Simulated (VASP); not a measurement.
A 71-atom supercell of GaN (wurtzite) holds N vacancy in charge state -1. It is relaxed twice, with the total moment held at 0 and at 2 μB. Calculation: PBE GGA, VASP's PBE PAW potentials (set 64) (plane waves; VASP). Settings: PREC = Normal, LREAL = Auto, ISYM = 0, NELECT = 284.0, EDIFF = 1E-5, 400 eV cut-off, 1×1×1 Γ-centred mesh, Gaussian smearing of 0.050 eV, potentials Ga N.

The cell is charged, with a uniform compensating background. The supercell is sampled at Γ alone, which is coarse: total energies, pressure and levels can be off, energies of defects by several tenths of an eV.

### Question
Which spin state lies lower, and by how much?

### Answer
The state with 0 μB lies lower, by 0.55 eV.

The cell is a supercell with a defect, built from GaN (wurtzite).
